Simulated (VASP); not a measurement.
A convergence study with VASP on Ti (hcp): one setting is varied, all else stays as given below, so the limit is that of these other settings.

```
CELL_PARAMETERS angstrom
      1.47500    -2.55477     0.00000
      1.47500     2.55477     0.00000
      0.00000     0.00000     4.68000
ATOMIC_POSITIONS crystal
  Ti 0.33333 0.66667 0.25000
  Ti 0.66667 0.33333 0.75000
```

Method: PBEsol GGA, VASP's PBE PAW potentials (set 64) (plane waves; VASP). The tightest run used: 550 eV cut-off, 24×24×14 Γ-centred mesh, tetrahedra with Blöchl corrections, potentials Ti_sv.

Task: The settings run are 4×4×2 mesh; 5×5×3 mesh; 6×6×3 mesh; 7×7×4 mesh; 8×8×4 mesh; 9×9×5 mesh; 10×10×6 mesh; 11×11×6 mesh; 12×12×7 mesh; 13×13×7 mesh; 14×14×8 mesh; 15×15×8 mesh; 16×16×9 mesh; 17×17×10 mesh; 18×18×10 mesh; 19×19×11 mesh; 20×20×11 mesh; 21×21×12 mesh; 22×22×12 mesh; 23×23×13 mesh; 24×24×14 mesh. From which on does the energy per atom stay within 0.001 eV/atom of the tightest run?

Result: From 10×10×6 mesh on: it is off by 0.0002 there and by no more than 0.001 in any finer run, while 9×9×5 mesh is off by 0.0011.
```csv
setting,E (eV/atom),pressure (GPa),irreducible k-points,difference judged (eV/atom)
4×4×2 mesh,-8.3050,-6.01,8,0.0162
5×5×3 mesh,-8.3227,-6.11,10,0.0015
6×6×3 mesh,-8.3087,-5.72,14,0.0125
7×7×4 mesh,-8.3221,-6.07,24,0.0009
8×8×4 mesh,-8.3250,-6.10,30,0.0038
9×9×5 mesh,-8.3201,-6.01,36,0.0011
10×10×6 mesh,-8.3210,-6.00,56,0.0002
11×11×6 mesh,-8.3205,-5.97,64,0.0007
12×12×7 mesh,-8.3210,-5.99,76,0.0002
13×13×7 mesh,-8.3211,-5.98,84,0.0001
14×14×8 mesh,-8.3212,-5.99,120,0.0000
15×15×8 mesh,-8.3212,-5.99,135,0.0000
16×16×9 mesh,-8.3213,-5.99,150,0.0001
17×17×10 mesh,-8.3211,-5.98,198,0.0001
18×18×10 mesh,-8.3211,-5.98,222,0.0001
19×19×11 mesh,-8.3211,-5.98,240,0.0001
20×20×11 mesh,-8.3211,-5.98,264,0.0001
21×21×12 mesh,-8.3213,-5.98,336,0.0000
22×22×12 mesh,-8.3212,-5.98,364,0.0000
23×23×13 mesh,-8.3212,-5.98,392,0.0000
24×24×14 mesh,-8.3212,-5.98,488,0.0000
```

The compound is Ti in the hcp structure. The cell was not relaxed at this level.
